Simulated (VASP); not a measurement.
Consider the following.

```xyz
1
Lattice="0.0000 2.0058 2.0058 2.0058 0.0000 2.0058 2.0058 2.0058 0.0000" Properties=species:S:1:pos:R:3 pbc="T T T"
Al     0.0000     0.0000     0.0000
```

Level of theory: PBEsol GGA, VASP's PBE PAW potentials (set 64) (plane waves; VASP 6.6.1). Run with 480 eV cut-off, 14×14×14 Γ-centred mesh, first-order Methfessel-Paxton smearing of 0.10 eV, potentials Al.

Each row applies one change to this cell, which was relaxed at other settings and keeps the small stress of the first row; at a fixed cut-off the stress holds a Pulay part, so it need not integrate to ΔE exactly. Stress is in GPa, positive when the cell is compressed.

| change | ΔE (meV/atom) | σxx | σyy | σzz | largest shear component, with its sign (GPa) | largest force (eV/Å) |
|---|---|---|---|---|---|---|
| none | 0.0 | 0.03 | 0.03 | 0.03 | 0.00 | 0.000 |
| biaxial strain of -2.0 % in the xy plane | ? | ? | ? | ? | ? | ? |
| uniaxial strain of +4.0 % along x | ? | ? | ? | ? | ? | ? |
| biaxial strain of -1.5 % in the xz plane | 4.6 | 3.10 | 1.89 | 3.10 | 0.00 | 0.000 |
| uniaxial strain of -1.5 % along y | 1.4 | 0.98 | 2.12 | 0.98 | 0.00 | 0.000 |
| biaxial strain of -1.5 % in the xy plane | 4.6 | 3.10 | 3.10 | 1.89 | 0.00 | 0.000 |
| biaxial strain of -1.5 % in the yz plane | 4.6 | 1.89 | 3.10 | 3.10 | 0.00 | 0.000 |

Question: Some entries are withheld; supply them.

Answer: 
- uniaxial strain of +4.0 % along x, ΔE (meV/atom): 7.1
- uniaxial strain of +4.0 % along x, σxx: -3.59
- uniaxial strain of +4.0 % along x, σyy: -2.22
- uniaxial strain of +4.0 % along x, σzz: -2.22
- uniaxial strain of +4.0 % along x, largest shear component, with its sign (GPa): 0.00
- uniaxial strain of +4.0 % along x, largest force (eV/Å): 0.000
- biaxial strain of -2.0 % in the xy plane, ΔE (meV/atom): 8.3
- biaxial strain of -2.0 % in the xy plane, σxx: 4.28
- biaxial strain of -2.0 % in the xy plane, σyy: 4.28
- biaxial strain of -2.0 % in the xy plane, σzz: 2.54
- biaxial strain of -2.0 % in the xy plane, largest shear component, with its sign (GPa): 0.00
- biaxial strain of -2.0 % in the xy plane, largest force (eV/Å): 0.000

Failed runs are left out, and for metals the shear rows, which the mesh's noise covers.

The compound is Al in the fcc structure.
